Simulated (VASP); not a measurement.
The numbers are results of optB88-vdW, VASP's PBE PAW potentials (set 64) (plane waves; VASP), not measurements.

VASP input:

POSCAR:
```
Mg
1
    1.6001709510    -2.7715778376     0.0000000000
    1.6001709510     2.7715778376     0.0000000000
    0.0000000000     0.0000000000     5.0929058522
Mg
2
Direct
  0.3333330000   0.6666670000   0.2500000000
  0.6666670000   0.3333330000   0.7500000000
```

KPOINTS:
```
k-points along high-symmetry lines
10
Line-mode
Reciprocal
  0.000000   0.000000   0.000000 ! GAMMA
 -0.000000   0.500000   0.000000 ! M

 -0.000000   0.500000   0.000000 ! M
 -0.333333   0.666667   0.000000 ! K

 -0.333333   0.666667   0.000000 ! K
  0.000000   0.000000   0.000000 ! GAMMA

  0.000000   0.000000   0.000000 ! GAMMA
  0.000000   0.000000   0.500000 ! A

  0.000000   0.000000   0.500000 ! A
 -0.000000   0.500000   0.500000 ! L

 -0.000000   0.500000   0.500000 ! L
 -0.333333   0.666667   0.500000 ! H

 -0.333333   0.666667   0.500000 ! H
  0.000000   0.000000   0.500000 ! A

 -0.000000   0.500000   0.500000 ! L
 -0.000000   0.500000   0.000000 ! M

 -0.333333   0.666667   0.500000 ! H
 -0.333333   0.666667   0.000000 ! K
```

### INCAR
```
AGGAC = 0.0
ALGO = Normal
EDIFF = 1E-7
ENCUT = 520
GGA = BO
ICHARG = 11
ISMEAR = 0
LASPH = .TRUE.
LCHARG = .FALSE.
LORBIT = 11
LREAL = .FALSE.
LUSE_VDW = .TRUE.
LWAVE = .FALSE.
NELM = 100
PARAM1 = 0.1833333333
PARAM2 = 0.22
PREC = Accurate
SIGMA = 0.05
SYSTEM = Mg
```

POTCAR, in this order: Mg (PBE.64 set). Program: vasp_std. Read from the step before: CHGCAR.

Output

**OUTCAR**
```
 ion  position               nearest neighbor table
   1  0.333  0.667  0.250-   2 3.15   2 3.15   2 3.15   2 3.15   2 3.15   2 3.15
   2  0.667  0.333  0.750-   1 3.15   1 3.15   1 3.15   1 3.15   1 3.15   1 3.15
  LATTYP: Found a hexagonal cell.
 ALAT       =     3.2003422914
 C/A-ratio  =     1.5913628570
 Subroutine PRICEL returns:
 Original cell was already a primitive cell.
 Subroutine GETGRP returns: Found 24 space group operations
The static configuration has the point symmetry D_3d.
 The point group associated with its full space group is D_6h.
The dynamic configuration has the point symmetry D_3d.
 Subroutine INISYM returns: Found 24 space group operations
   k-points           NKPTS =     90   k-points in BZ     NKDIM =     90   number of bands    NBANDS=      6
   number of dos      NEDOS =    301   number of ions     NIONS =      2
   total plane-waves  NPLWV =  23040
   dimension x,y,z NGX =    24 NGY =   24 NGZ =   40
   dimension x,y,z NGXF=    48 NGYF=   48 NGZF=   80
   ions per type =               2
   PREC   = accura    normal or accurate (medium, high low for compatibility)
   ISTART =      0    job   : 0-new  1-cont  2-samecut
   ICHARG =     11    charge: 1-file 2-atom 10-const
   ISPIN  =      1    spin polarized calculation?
   LNONCOLLINEAR =      F non collinear calculations
   LSORBIT =      F    spin-orbit coupling
   INIWAV =      1    electr: 0-lowe 1-rand  2-diag
   ENCUT  =  520.0 eV  38.22 Ry    6.18 a.u.   5.95  5.95  9.47*2*pi/ulx,y,z
   NELM   =    100;   NELMIN=  2; NELMDL= -5     # of ELM steps
   EDIFF  = 0.1E-06   stopping-criterion for ELM
   LREAL  =      F    real-space projection
   NLSPLINE    = F    spline interpolate recip. space projectors
   LMAXMIX     =    2 max onsite mixed and CHGCAR
   VOSKOWN=      0    Vosko Wilk Nusair interpolation
   EDIFFG = 0.1E-05   stopping-criterion for IOM
   NSW    =      0    number of steps for IOM
   NBLOCK =      1;   KBLOCK =      1    inner block; outer block
   IBRION =     -1    ionic relax: 0-MD 1-quasi-New 2-CG
   NFREE  =      0    steps in history (QN), initial steepest desc. (CG)
   ISIF   =      2    stress and relaxation
   ISYM   =      2    0-nonsym 1-usesym 2-fastsym
...
```

File OSZICAR:
```
       N       E                     dE             d eps       ncg     rms          rms(c)
DAV:   1     0.378708402252E+01    0.37871E+01   -0.12466E+03  1080   0.453E+02
DAV:   2     0.814376903248E+00   -0.29727E+01   -0.27171E+01  1470   0.279E+01
DAV:   3     0.792422388309E+00   -0.21955E-01   -0.21908E-01  1584   0.313E+00
DAV:   4     0.792384503752E+00   -0.37885E-04   -0.37884E-04  1434   0.110E-01
DAV:   5     0.792384197558E+00   -0.30619E-06   -0.30617E-06  1536   0.736E-03
DAV:   6     0.792384193450E+00   -0.41078E-08   -0.41338E-08  1512   0.729E-04
   1 F= 0.79238419E+00 E0= 0.79353597E+00  d E =-.230356E-02
```

File OUTCAR:
```
 val. band max:        2.2771197559   @ k =  -0.1111   0.2222   0.0000

 cond. band min:       2.2979504599   @ k =  -0.3333   0.6667   0.2222



 k-point     1 :       0.0000    0.0000    0.0000
  band No.  band energies     occupation
      1      -4.3288      2.00000
      2       1.0903      2.00000
      3       1.5840      2.00000
      4      13.4882      0.00000
      5      13.4900      0.00000
      6      13.5166      0.00000

 k-point     2 :       0.0000    0.0556    0.0000
  band No.  band energies     occupation
      1      -4.2682      2.00000
      2       1.1454      2.00000
      3       1.6428      2.00000
      4      12.0550      0.00000
      5      12.6403      0.00000
      6      13.4624      0.00000

 k-point     3 :       0.0000    0.1111    0.0000
  band No.  band energies     occupation
      1      -4.0868      2.00000
      2       1.3106      2.00000
      3       1.8181      2.00000
      4      10.3582      0.00000
      5      11.8781      0.00000
      6      12.7300      0.00000

 k-point     4 :       0.0000    0.1667    0.0000
  band No.  band energies     occupation
      1      -3.7851      2.00000
      2       1.5862      2.00000
      3       2.1064      2.00000
      4       8.6973      0.00000
      5      11.2179      0.00000
      6      11.9244      0.00000

 k-point     5 :       0.0000    0.2222    0.0000
  band No.  band energies     occupation
      1      -3.3644      2.00000
      2       1.9723      2.00000
      3       2.4993      0.00000
      4       7.1232      0.00000
      5      10.6601      0.00000
      6      11.0991      0.00000

 k-point     6 :       0.0000    0.2778    0.0000
  band No.  band energies     occupation
      1      -2.8263      2.00000
      2       2.4689      0.00000
      3       2.9689      0.00000
      4       5.6743      0.00000
      5      10.2045      0.00000
      6      10.2237      0.00000

...
```

The density is held fixed in this step, so its total energy and stress have no physical meaning. Mg is a metal: the "val. band max" and "cond. band min" are only the levels on either side of the Fermi level at the sampled points, not the edges of a gap. That Fermi level and the occupations come from k-points along lines, not from a mesh over the whole zone, so they aren't reliable either.

The compound is Mg in the hcp structure. It was relaxed first.
